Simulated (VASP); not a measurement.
All values below come from PBE GGA with D3 dispersion (Becke-Johnson damping), VASP's PBE PAW potentials (set 64) (plane waves; VASP).

Input for VASP

### INCAR
```
! general
SYSTEM  = Rb
PREC    = Accurate
ENCUT   = 520   ! plane-wave cut-off (eV)
LREAL   = .False.   ! projection in real space or not
LASPH   = .True.   ! aspherical one-centre terms
ICHARG  = 11   ! fixed density

! electronic loop
EDIFF   = 1E-7
NELM    = 100   ! most electronic steps
ALGO    = Normal   ! blocked Davidson
LMAXMIX = 4   ! l cut-off of mixed one-centre charges

! smearing
ISMEAR  = 0   ! Gaussian
SIGMA   = 0.05

! functional
GGA     = PE
IVDW    = 12   ! D3, Becke-Johnson

! output
LWAVE   = .False.
LCHARG  = .False.
LORBIT  = 11
```

KPOINTS:
```
k-points along high-symmetry lines
15
Line-mode
Reciprocal
  0.000000   0.000000   0.000000 ! GAMMA
  0.500000  -0.500000   0.500000 ! H

  0.500000  -0.500000   0.500000 ! H
  0.000000  -0.000000   0.500000 ! N

  0.000000  -0.000000   0.500000 ! N
  0.000000   0.000000   0.000000 ! GAMMA

  0.000000   0.000000   0.000000 ! GAMMA
  0.250000   0.250000   0.250000 ! P

  0.250000   0.250000   0.250000 ! P
  0.500000  -0.500000   0.500000 ! H

  0.250000   0.250000   0.250000 ! P
  0.000000  -0.000000   0.500000 ! N
```

**POSCAR**
```
Rb
1
   -2.7804526148     2.7804526148     2.7804526148
    2.7804526148    -2.7804526148     2.7804526148
    2.7804526148     2.7804526148    -2.7804526148
Rb
1
Direct
  0.0000000000   0.0000000000   0.0000000000
```

POTCAR, in this order: Rb_sv (PBE.64 set). Program: vasp_std. Read from the step before: CHGCAR.

What VASP printed:

File OSZICAR:
```
       N       E                     dE             d eps       ncg     rms          rms(c)
DAV:   1     0.460919637931E+02    0.46092E+02   -0.34399E+03  1440   0.828E+02
DAV:   2     0.135345690089E+01   -0.44739E+02   -0.43658E+02  1632   0.139E+02
DAV:   3    -0.101280563976E+01   -0.23663E+01   -0.23602E+01  1952   0.375E+01
DAV:   4    -0.108190400260E+01   -0.69098E-01   -0.68989E-01  2256   0.510E+00
DAV:   5    -0.108282547667E+01   -0.92147E-03   -0.92146E-03  2096   0.380E-01
DAV:   6    -0.108283107291E+01   -0.55962E-05   -0.55962E-05  2304   0.250E-02
DAV:   7    -0.108283107987E+01   -0.69630E-08   -0.70231E-08  2184   0.127E-03
   1 F= -.11903818E+01 E0= -.11898941E+01  d E =-.975468E-03
```

**OUTCAR**
```
 val. band max:        0.5165101985   @ k =   0.1071  -0.1071   0.5000

 cond. band min:       0.5416763558   @ k =   0.1964   0.1964   0.1964



 k-point     1 :       0.0000    0.0000    0.0000
  band No.  band energies     occupation
      1     -28.7318      2.00000
      2     -12.7678      2.00000
      3     -12.7678      2.00000
      4     -12.7678      2.00000
      5      -1.9052      2.00000
      6       3.8743      0.00000
      7       3.8743      0.00000
      8       3.8743      0.00000

 k-point     2 :       0.0357   -0.0357    0.0357
  band No.  band energies     occupation
      1     -28.7317      2.00000
      2     -12.7699      2.00000
      3     -12.7688      2.00000
      4     -12.7688      2.00000
      5      -1.8733      2.00000
      6       3.8374      0.00000
      7       3.8374      0.00000
      8       3.8940      0.00000

 k-point     3 :       0.0714   -0.0714    0.0714
  band No.  band energies     occupation
      1     -28.7313      2.00000
      2     -12.7757      2.00000
      3     -12.7717      2.00000
      4     -12.7717      2.00000
      5      -1.7783      2.00000
      6       3.7407      0.00000
      7       3.7407      0.00000
      8       3.9533      0.00000

 k-point     4 :       0.1071   -0.1071    0.1071
  band No.  band energies     occupation
      1     -28.7307      2.00000
      2     -12.7846      2.00000
      3     -12.7764      2.00000
      4     -12.7764      2.00000
      5      -1.6224      2.00000
      6       3.6142      0.00000
      7       3.6143      0.00000
      8       3.9786      0.00000

 k-point     5 :       0.1429   -0.1429    0.1429
  band No.  band energies     occupation
      1     -28.7298      2.00000
      2     -12.7955      2.00000
      3     -12.7826      2.00000
      4     -12.7826      2.00000
      5      -1.4090      2.00000
      6       3.4865      0.00000
      7       3.4865      0.00000
      8       3.5660      0.00000
...
```

The density is held fixed in this step, so its total energy and stress have no physical meaning.

The crystal is Rb in the bcc structure. It was relaxed first. It is a metal: the "val. band max" and "cond. band min" are only the nearest levels below and above this run's Fermi level among the k-points sampled, and the space between them is no band gap. That Fermi level and the occupations come from filling the k-points of the path alone, which don't sample the zone evenly. The crystal's true Fermi level has to be taken from the self-consistent run on a regular mesh.
